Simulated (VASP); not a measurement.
Level of theory: AM05 GGA, VASP's PBE PAW potentials (set 64) (plane waves; VASP).

VASP ran on this input.

POSCAR:
```
FePt
1
    2.6810118294     0.0000000000     0.0000000000
    0.0000000000     2.6810118294     0.0000000000
    0.0000000000     0.0000000000     3.7085067462
Fe Pt
1 1
Direct
  0.0000000000   0.0000000000   0.0000000000
  0.5000000000   0.5000000000   0.5000000000
```

**INCAR**
```
SYSTEM = FePt
PREC = Accurate
ENCUT = 520
EDIFF = 1E-7
NELM = 100
ALGO = Normal
LREAL = .FALSE.
LASPH = .TRUE.
ISMEAR = 0
SIGMA = 0.05
GGA = AM
LMAXMIX = 6
ISPIN = 2
MAGMOM = 2.8 0.3
LORBIT = 11
LWAVE = .FALSE.
LCHARG = .FALSE.
ICHARG = 11
```

File KPOINTS:
```
k-points along high-symmetry lines
10
Line-mode
Reciprocal
  0.000000   0.000000   0.000000 ! GAMMA
  0.000000   0.500000   0.000000 ! X

  0.000000   0.500000   0.000000 ! X
  0.500000   0.500000   0.000000 ! M

  0.500000   0.500000   0.000000 ! M
  0.000000   0.000000   0.000000 ! GAMMA

  0.000000   0.000000   0.000000 ! GAMMA
  0.000000   0.000000   0.500000 ! Z

  0.000000   0.000000   0.500000 ! Z
  0.000000   0.500000   0.500000 ! R

  0.000000   0.500000   0.500000 ! R
  0.500000   0.500000   0.500000 ! A

  0.500000   0.500000   0.500000 ! A
  0.000000   0.000000   0.500000 ! Z

  0.000000   0.500000   0.000000 ! X
  0.000000   0.500000   0.500000 ! R

  0.500000   0.500000   0.000000 ! M
  0.500000   0.500000   0.500000 ! A
```

POTCAR, in this order: Fe Pt (PBE.64 set). Program: vasp_std. Read from the step before: CHGCAR.

Output

**OSZICAR**
```
       N       E                     dE             d eps       ncg     rms          rms(c)
DAV:   1     0.911000933838E+02    0.91100E+02   -0.89431E+03  5640   0.135E+03
DAV:   2    -0.117280665775E+02   -0.10283E+03   -0.92123E+02  5554   0.257E+02
DAV:   3    -0.147325715573E+02   -0.30045E+01   -0.29533E+01  6779   0.533E+01
DAV:   4    -0.147645133709E+02   -0.31942E-01   -0.31929E-01  6458   0.463E+00
DAV:   5    -0.147654460324E+02   -0.93266E-03   -0.93260E-03  7068   0.867E-01
DAV:   6    -0.147654918008E+02   -0.45768E-04   -0.45769E-04  7203   0.152E-01
DAV:   7    -0.147654933945E+02   -0.15936E-05   -0.15929E-05  7117   0.286E-02
DAV:   8    -0.147654934837E+02   -0.89274E-07   -0.88785E-07  6101   0.528E-03
   1 F= -.14765493E+02 E0= -.14764612E+02  d E =-.176361E-02  mag=     3.1831
```

### OUTCAR
```



 magnetization (x)

# of ion       s       p       d       tot
------------------------------------------
    1        0.006   0.007   2.880   2.892
    2       -0.015  -0.039   0.440   0.386
--------------------------------------------------
tot         -0.009  -0.032   3.320   3.278
```
(Selected blocks of OUTCAR.)

**OUTCAR**
```
 val. band max:        9.3006681086   @ k =   0.2778   0.2778   0.5000

 cond. band min:       9.3097423590   @ k =   0.2778   0.2778   0.0000



 spin component 1

 k-point     1 :       0.0000    0.0000    0.0000
  band No.  band energies     occupation
      1      -0.9575      1.00000
      2       2.3639      1.00000
      3       2.5075      1.00000
      4       5.5203      1.00000
      5       5.5203      1.00000
      6       5.9997      1.00000
      7       7.0211      1.00000
      8       7.1378      1.00000
      9       8.5766      1.00000
     10       8.7149      1.00000
     11       8.7149      1.00000
     12      11.0519      0.00000
     13      18.9381      0.00000
     14      21.0238      0.00000
     15      21.0238      0.00000

 k-point     2 :       0.0000    0.0556    0.0000
  band No.  band energies     occupation
      1      -0.8729      1.00000
      2       2.4130      1.00000
      3       2.5638      1.00000
      4       5.4808      1.00000
      5       5.5447      1.00000
      6       6.0236      1.00000
      7       6.9989      1.00000
      8       7.1368      1.00000
      9       8.3920      1.00000
     10       8.4968      1.00000
     11       8.6928      1.00000
     12      11.4542      0.00000
     13      18.8825      0.00000
     14      20.5675      0.00000
     15      21.1829      0.00000

 k-point     3 :       0.0000    0.1111    0.0000
  band No.  band energies     occupation
      1      -0.6251      1.00000
      2       2.5337      1.00000
      3       2.7523      1.00000
      4       5.3645      1.00000
      5       5.6173      1.00000
      6       6.0865      1.00000
      7       6.9351      1.00000
      8       7.1422      1.00000
      9       7.7603      1.00000
     10       8.2752      1.00000
     11       8.6269      1.00000
     12      12.3266      0.00000
     13      18.5682      0.00000
     14      19.6650      0.00000
...
```

The density is held fixed in this step, so its total energy and stress have no physical meaning. The occupations and moments are summed over the k-points on the lines alone, not over a full mesh, so the moments aren't those of the self-consistent state. FePt is a metal here: the printed band maximum and minimum are only the highest filled and lowest empty levels at these k-points, not the edges of a gap. Unless said otherwise, spin-orbit coupling is left out, though it shifts the bands of the heavy elements here.

The compound is FePt in the L1_0 structure. It was relaxed first.
